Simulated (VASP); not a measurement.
# Au in VASP: electric field gradients with PBE

Aim: the electric field gradients of Au with PBE.

Program: VASP 6.6.1. These are calculated values, not measurements. Logs are shortened: lines on timing, memory, paths and dates and some standing lists are left out, and cuts for length are marked.

### Step 1. The cell of the first run

The cell holds a slab with vacuum, 28 atoms: a = 5.756 Å, b = 5.756 Å, c = 30.099 Å, α = 90.00°, β = 90.00°, γ = 60.00°.

### Step 2. Electric field gradients, PBE

Input file INCAR:

```
PREC = Accurate
ENCUT = 520
EDIFF = 1E-8
ISMEAR = -1
SIGMA = 0.05
LREAL = Auto
LASPH = True
NELM = 80
ALGO = Normal
ISIF = 2
LWAVE = False
LCHARG = False
GGA = PE
LEFG = True
NBANDS = 174
NCORE = 4
```

Input file KPOINTS:

```
Automatic mesh
0
Gamma
  12 12 1
```

Input file POSCAR:

```
Au
1.0
    5.7558491989      0.0000000000      0.0000000000
    2.8779245994      4.9847116266      0.0000000000
    0.0000000000      0.0000000000     30.0988935736
Au
28
Direct
    0.0000000000      0.0000000000      0.7436569853
    0.5000000000      0.0000000000      0.7436569853
    0.0000000000      0.5000000000      0.7436569853
    0.5000000000      0.5000000000      0.7436569853
    0.8333333333      0.3333333333      0.6599116446
    0.3333333333      0.3333333333      0.6599116446
    0.8333333333      0.8333333333      0.6599116446
    0.3333333333      0.8333333333      0.6599116446
    0.1666666667      0.1666666667      0.5780698330
    0.6666666667      0.1666666667      0.5780698330
    0.1666666667      0.6666666667      0.5780698330
    0.6666666667      0.6666666667      0.5780698330
    0.0000000000      0.0000000000      0.5000000000
    0.5000000000      0.0000000000      0.5000000000
    0.0000000000      0.5000000000      0.5000000000
    0.5000000000      0.5000000000      0.5000000000
    0.8333333333      0.3333333333      0.4219301670
    0.3333333333      0.3333333333      0.4219301670
    0.8333333333      0.8333333333      0.4219301670
    0.3333333333      0.8333333333      0.4219301670
    0.1666666667      0.1666666667      0.3400883554
    0.6666666667      0.1666666667      0.3400883554
    0.1666666667      0.6666666667      0.3400883554
    0.6666666667      0.6666666667      0.3400883554
    0.0000000000      0.0000000000      0.2563430147
    0.5000000000      0.0000000000      0.2563430147
    0.0000000000      0.5000000000      0.2563430147
    0.5000000000      0.5000000000      0.2563430147
```

Potentials or basis: VASP PAW PBE potentials, release 64 (Au).

Started as:

```sh
$ cat potpaw_PBE.64/Au/POTCAR > POTCAR
$ mpirun -np 8 vasp_std > vasp.out
```

OUTCAR:

```text
PREC = Accurate
   ENCUT = 520
   EDIFF = 1E-8
   ISMEAR = -1
   LREAL = Auto
   LASPH = True
   NELM = 80
   ISIF = 2
   GGA = PE

 ion  position               nearest neighbor table
   1  0.000  0.000  0.744-   3 2.88   3 2.88   2 2.88   2 2.88   4 2.88   4 2.88   5 3.02   8 3.02
                             7 3.02
   2  0.500  0.000  0.744-   4 2.88   4 2.88   1 2.88   1 2.88   3 2.88   3 2.88   6 3.02   7 3.02
                             8 3.02
   3  0.000  0.500  0.744-   1 2.88   1 2.88   4 2.88   4 2.88   2 2.88   2 2.88   7 3.02   6 3.02
                             5 3.02
   4  0.500  0.500  0.744-   2 2.88   2 2.88   3 2.88   3 2.88   1 2.88   1 2.88   8 3.02   5 3.02
                             6 3.02
   5  0.833  0.333  0.660-   7 2.88   7 2.88   6 2.88   6 2.88   8 2.88   8 2.88  10 2.97  12 2.97
                             9 2.97   1 3.02   4 3.02   3 3.02
   6  0.333  0.333  0.660-   8 2.88   8 2.88   5 2.88   5 2.88   7 2.88   7 2.88   9 2.97  11 2.97
                            10 2.97   2 3.02   3 3.02   4 3.02
   7  0.833  0.833  0.660-   5 2.88   5 2.88   8 2.88   8 2.88   6 2.88   6 2.88  12 2.97  10 2.97
                            11 2.97   3 3.02   2 3.02   1 3.02
   8  0.333  0.833  0.660-   6 2.88   6 2.88   7 2.88   7 2.88   5 2.88   5 2.88  11 2.97   9 2.97
                            12 2.97   4 3.02   1 3.02   2 3.02
   9  0.167  0.167  0.578-  15 2.88  14 2.88  13 2.88  11 2.88  11 2.88  10 2.88  10 2.88  12 2.88
[... 46 lines left out ...]
 A1 = (  -2.8779245994,  -4.9847116266,   0.0000000000)
 A2 = (   5.7558491989,   0.0000000000,   0.0000000000)
 A3 = (   0.0000000000,   0.0000000000,  30.0988935736)

Analysis of symmetry for initial positions (statically):
=====================================================================
 Subroutine PRICEL returns following result:

  LATTYP: Found a hexagonal cell.
 ALAT       =     2.8779245994
 C/A-ratio  =    10.4585414015

  Lattice vectors:

 A1 = (  -1.4389622997,  -2.4923558133,   0.0000000000)
 A2 = (   2.8779245994,   0.0000000000,   0.0000000000)
 A3 = (   0.0000000000,   0.0000000000,  30.0988935736)

   4 primitive cells build up your supercell.

 Routine SETGRP: Setting up the symmetry group for a
 hexagonal supercell.

 Subroutine GETGRP returns: Found 12 space group operations
 (whereof 12 operations were pure point group operations)
 out of a pool of 24 trial point group operations.

The static configuration has the point symmetry D_3d.

Analysis of symmetry for dynamics (positions and initial velocities):
=====================================================================
 Subroutine PRICEL returns following result:

  LATTYP: Found a hexagonal cell.
 ALAT       =     2.8779245994
 C/A-ratio  =    10.4585414015

  Lattice vectors:

 A1 = (  -1.4389622997,  -2.4923558133,   0.0000000000)
 A2 = (   2.8779245994,   0.0000000000,   0.0000000000)
 A3 = (   0.0000000000,   0.0000000000,  30.0988935736)

   4 primitive cells build up your supercell.

 Routine SETGRP: Setting up the symmetry group for a
 hexagonal supercell.

 Subroutine GETGRP returns: Found 12 space group operations
 (whereof 12 operations were pure point group operations)
 out of a pool of 24 trial point group operations.

The dynamic configuration has the point symmetry D_3d.

 Subroutine INISYM returns: Found 12 space group operations
 (whereof 12 operations are pure point group operations),
 and found     4 'primitive' translations

----------------------------------------------------------------------------------------

                                     Primitive cell

  volume of cell :     215.8937

  direct lattice vectors                    reciprocal lattice vectors
    -1.438962300 -2.492355813  0.000000000     0.000000000 -0.401226821  0.000000000
     2.877924599  0.000000000  0.000000000     0.347472620 -0.200613411  0.000000000
     0.000000000  0.000000000 30.098893574     0.000000000  0.000000000  0.033223813

  length of vectors
     2.877924599  2.877924599 30.098893574     0.401226821  0.401226821  0.033223813

  position of ions in fractional coordinates (direct lattice)
     0.000000000  0.000000000  0.743656985
     0.333333333  0.666666667  0.659911645
     0.666666667  0.333333333  0.578069833
     0.000000000  0.000000000  0.500000000
     0.333333333  0.666666667  0.421930167
     0.666666667  0.333333333  0.340088355
[... 69 lines left out ...]
   ISTART =      0    job   : 0-new  1-cont  2-samecut
   ICHARG =      2    charge: 1-file 2-atom 10-const
   ISPIN  =      1    spin polarized calculation?
   LNONCOLLINEAR =      F non collinear calculations
   LSORBIT =      F    spin-orbit coupling
   LASPH  =      T    aspherical Exc in radial PAW
   ENCUT  =  520.0 eV  38.22 Ry    6.18 a.u.  10.70 10.70 55.96*2*pi/ulx,y,z
   NELM   =     80;   NELMIN=  2; NELMDL= -5     # of ELM steps
   EDIFF  = 0.1E-07   stopping-criterion for ELM
   LREAL  =      T    real-space projection
   EDIFFG = 0.1E-06   stopping-criterion for IOM
   NSW    =      0    number of steps for IOM
   IBRION =     -1    ionic relax: 0-MD 1-quasi-New 2-CG
   NFREE  =      0    steps in history (QN), initial steepest desc. (CG)
   ISIF   =      2    stress and relaxation
   ISYM   =      2    0-nonsym 1-usesym 2-fastsym
   POTIM  = 0.5000    time-step for ionic-motion
   TEBEG  =    0.0;   TEEND  =   0.0 temperature during run
   PSTRESS=    0.0 pullay stress
   NELECT =     308.0000    total number of electrons
   NUPDOWN=      -1.0000    fix difference up-down
   EMIN   =  10.00;   EMAX   =-10.00  energy-range for DOS
   EFERMI =   0.00;   METHOD = LEGACY
   ISMEAR =    -1;   SIGMA  =   0.05  broadening in eV -4-tet -1-fermi 0-gaus
   EFERMI_NEDOS =   21; number of points for ismear=-14 and -15
   IALGO  =     38    algorithm
   IMIX   =      4    mixing-type and parameters
     AMIX     =   0.40;   BMIX     =  1.00
     AMIX_MAG =   1.60;   BMIX_MAG =  1.00
  volume/ion in A,a.u.               =      30.84       208.13
  Fermi-wavevector in a.u.,A,eV,Ry     =   1.160981  2.193936 18.338975  1.347877
  Thomas-Fermi vector in A             =   2.297558
   LORBIT       =      0    0 simple, 1 ext, 2 COOP (PROOUT), +10 PAW based schemes
   GGA     = PE    functional components
   LHFCALC =     F    Hartree Fock is set to
   AEXX    =    0.0000 exact exchange contribution
   IVDW    =     0    specifies the selected vdW correction
   LEPSILON=     F    determine dielectric tensor
   LRPA    =     F    only Hartree local field effects (RPA)
 non-spin polarized calculation
  energy-cutoff  :      520.00
  volume of cell :      863.57
 maximum number of plane-waves:     23319
 NGX is ok and might be reduce to    48
   NGX = 21   NGY = 21   NGZ =111

 number of electron     308.0000048 magnetization

 Free energy of the ion-electron system (eV)
  ---------------------------------------------------
  ext. energy  EPLUGINS =         0.00000000
  ---------------------------------------------------
  free energy    TOTEN  =       -87.64406723 eV

  energy without entropy =      -87.59378172  energy(sigma->0) =      -87.61892448

 E-fermi :   2.8222     XC(G=0):  -7.6650

 val. band max:        2.8220714325   @ k =  -0.4167   0.2500   0.0000
 cond. band min:       2.8404922400   @ k =   0.2500   0.0833   0.0000
 fundamental gap:      0.0184208075
 Fermi energy:         2.8222105270

 k-point     1 :       0.0000    0.0000    0.0000
  band No.  band energies     occupation
      1      -6.7620      2.00000
      2      -6.0735      2.00000
      3      -5.4701      2.00000
      4      -4.8705      2.00000
      5      -4.5509      2.00000
      6      -4.2694      2.00000
[... 3200 lines left out ...]
    165       6.0365      0.00000
    166       6.0365      0.00000
 [bands above 166 left out]

------------------------ aborting loop because EDIFF is reached ----------------------------------------

  FORCE on cell =-STRESS in cart. coord.  units (eV):
  Direction    XX          YY          ZZ          XY          YZ          ZX
  --------------------------------------------------------------------------------------
  -------------------------------------------------------------------------------------
  Total        5.0694219      5.0694219      7.6215814     -0.0000000      0.0000000      0.0000000
  in kB        9.4052218      9.4052218     14.1402047     -0.0000000      0.0000000      0.0000000
  external PRESSURE =      10.9835494 kB  Pullay stress =       0.0000000 kB

 VOLUME and BASIS-vectors are now :
 -----------------------------------------------------------------------------
  energy-cutoff  :      520.00
  volume of cell :      863.57
      direct lattice vectors                 reciprocal lattice vectors
     5.755849199  0.000000000  0.000000000     0.173736310 -0.100306705  0.000000000
     2.877924599  4.984711627  0.000000000     0.000000000  0.200613411  0.000000000
     0.000000000  0.000000000 30.098893574     0.000000000  0.000000000  0.033223813

 POSITION                                       TOTAL-FORCE (eV/Angst)
 -----------------------------------------------------------------------------------
      0.00000      0.00000     22.38325        -0.000000      0.000000     -0.005386
      2.87792      0.00000     22.38325        -0.000000      0.000000     -0.005386
      1.43896      2.49236     22.38325        -0.000000     -0.000000     -0.005386
      4.31689      2.49236     22.38325        -0.000000      0.000000     -0.005386
      5.75585      1.66157     19.86261         0.000000     -0.000000     -0.007667
      2.87792      1.66157     19.86261        -0.000000      0.000000     -0.007667
[... 20 lines left out ...]
      1.43896      2.49236      7.71564        -0.000000      0.000000      0.005386
      4.31689      2.49236      7.71564        -0.000000      0.000000      0.005386
 -----------------------------------------------------------------------------------
    total drift:                                0.000000      0.000000     -0.000000

  FREE ENERGIE OF THE ION-ELECTRON SYSTEM (eV)
  ---------------------------------------------------
  free  energy   TOTEN  =       -87.6440672298 eV

  energy  without entropy=      -87.5937817236  energy(sigma->0) =      -87.61892448

 Electric field gradients (V/A^2)
---------------------------------------------------------------------
 ion       V_xx      V_yy      V_zz      V_xy      V_xz      V_yz
---------------------------------------------------------------------
   1     -78.939   -78.939   157.879     0.000     0.000     0.000
   2     -78.939   -78.939   157.879     0.000     0.000     0.000
   3     -78.939   -78.939   157.879     0.000     0.000     0.000
   4     -78.939   -78.939   157.879     0.000     0.000     0.000
   5     -31.370   -31.370    62.740     0.000     0.000     0.000
   6     -31.370   -31.370    62.740     0.000     0.000     0.000
[... 20 lines left out ...]
  27     -78.939   -78.939   157.879     0.000     0.000     0.000
  28     -78.939   -78.939   157.879     0.000     0.000     0.000
---------------------------------------------------------------------

 Electric field gradients after diagonalization (V/A^2)
 (convention: |V_zz| > |V_xx| > |V_yy|)
----------------------------------------------------------------------
 ion       V_xx      V_yy      V_zz     asymmetry (V_yy - V_xx)/ V_zz
----------------------------------------------------------------------
   1     -78.940   -78.939   157.879       0.000
   2     -78.940   -78.939   157.879       0.000
   3     -78.940   -78.939   157.879       0.000
   4     -78.940   -78.939   157.879       0.000
   5     -31.370   -31.370    62.740       0.000
   6     -31.370   -31.370    62.740       0.000
[... 20 lines left out ...]
  27     -78.940   -78.939   157.879       0.000
  28     -78.940   -78.939   157.879       0.000
----------------------------------------------------------------------

           NMR quadrupolar parameters

 Cq : quadrupolar parameter    Cq=e*Q*V_zz/h
 eta: asymmetry parameters     (V_yy - V_xx)/ V_zz
 Q  : nuclear electric quadrupole moment in mb (millibarn)
----------------------------------------------------------------------
 ion       Cq(MHz)       eta       Q (mb)
----------------------------------------------------------------------
   1       0.382       0.000       1.000
   2       0.382       0.000       1.000
   3       0.382       0.000       1.000
   4       0.382       0.000       1.000
   5       0.152       0.000       1.000
   6       0.152       0.000       1.000
[... 20 lines left out ...]
  27       0.382       0.000       1.000
  28       0.382       0.000       1.000
----------------------------------------------------------------------
```

Wall time 43 min (8 MPI ranks of Intel Xeon Platinum 8259CL at 2.50GHz (Skylake/Cascade Lake), shared host); peak memory 0.41 GiB.

What came out:

| Property | Result |
| --- | --- |
| Free energy | -87.6441 eV |
| Largest force | 0.441 eV/Å |
| Band gap on the k mesh | zero (band 154 reaches 3.27 eV, above the bottom of band 155 at 2.12 eV) |

Forces in eV/Å, atoms in the order of the input:
```
Au   0.000  0.000 -0.005
Au   0.000  0.000 -0.005
Au   0.000  0.000 -0.005
Au   0.000  0.000 -0.005
Au   0.000  0.000 -0.008
Au   0.000  0.000 -0.008
Au   0.000  0.000 -0.008
Au   0.000  0.000 -0.008
Au   0.000  0.000  0.441
Au   0.000  0.000  0.441
Au   0.000  0.000  0.441
Au   0.000  0.000  0.441
Au   0.000  0.000  0.000
Au   0.000  0.000  0.000
Au   0.000  0.000  0.000
Au   0.000  0.000  0.000
Au   0.000  0.000 -0.441
Au   0.000  0.000 -0.441
Au   0.000  0.000 -0.441
Au   0.000  0.000 -0.441
Au   0.000  0.000  0.008
Au   0.000  0.000  0.008
Au   0.000  0.000  0.008
Au   0.000  0.000  0.008
Au   0.000  0.000  0.005
Au   0.000  0.000  0.005
Au   0.000  0.000  0.005
Au   0.000  0.000  0.005
```

Levels at points of the mesh, in eV from the Fermi level:
| k point | band 151 | band 152 | band 153 | band 154 | band 155 | band 156 | band 157 | band 158 |
| --- | --- | --- | --- | --- | --- | --- | --- | --- |
| (0.00, 0.00, 0.00) | -0.21 | 0.44 | 0.44 | 0.44 | 0.94 | 0.94 | 0.94 | 1.17 |
| (0.50, 0.00, 0.00) | -0.13 | -0.13 | -0.08 | -0.08 | 0.16 | 0.16 | 0.55 | 0.55 |

Electric field gradients, principal values (V/Å²):
| atom | least | middle | greatest (by size) |
| --- | --- | --- | --- |
| 1 Au | -78.939 | -78.940 | 157.879 |
| 2 Au | -78.939 | -78.940 | 157.879 |
| 3 Au | -78.939 | -78.940 | 157.879 |
| 4 Au | -78.939 | -78.940 | 157.879 |
| 5 Au | -31.370 | -31.370 | 62.740 |
| 6 Au | -31.370 | -31.370 | 62.740 |
| 7 Au | -31.370 | -31.370 | 62.740 |
| 8 Au | -31.370 | -31.370 | 62.740 |
| 9 Au | -11.837 | -11.837 | 23.674 |
| 10 Au | -11.837 | -11.837 | 23.674 |
| 11 Au | -11.837 | -11.837 | 23.674 |
| 12 Au | -11.837 | -11.837 | 23.674 |
| 13 Au | -7.166 | -7.167 | 14.334 |
| 14 Au | -7.166 | -7.167 | 14.334 |
| 15 Au | -7.166 | -7.167 | 14.334 |
| 16 Au | -7.166 | -7.167 | 14.334 |
| 17 Au | -11.837 | -11.837 | 23.674 |
| 18 Au | -11.837 | -11.837 | 23.674 |
| 19 Au | -11.837 | -11.837 | 23.674 |
| 20 Au | -11.837 | -11.837 | 23.674 |
| 21 Au | -31.370 | -31.370 | 62.740 |
| 22 Au | -31.370 | -31.370 | 62.740 |
| 23 Au | -31.370 | -31.370 | 62.740 |
| 24 Au | -31.370 | -31.370 | 62.740 |
| 25 Au | -78.939 | -78.940 | 157.879 |
| 26 Au | -78.939 | -78.940 | 157.879 |
| 27 Au | -78.939 | -78.940 | 157.879 |
| 28 Au | -78.939 | -78.940 | 157.879 |

Caveat: without QUAD_EFG the Cq values of the log hold for a quadrupole moment of 1 mb, not for the nuclei; spin-orbit coupling is left out, which moves the levels of the heavy elements.
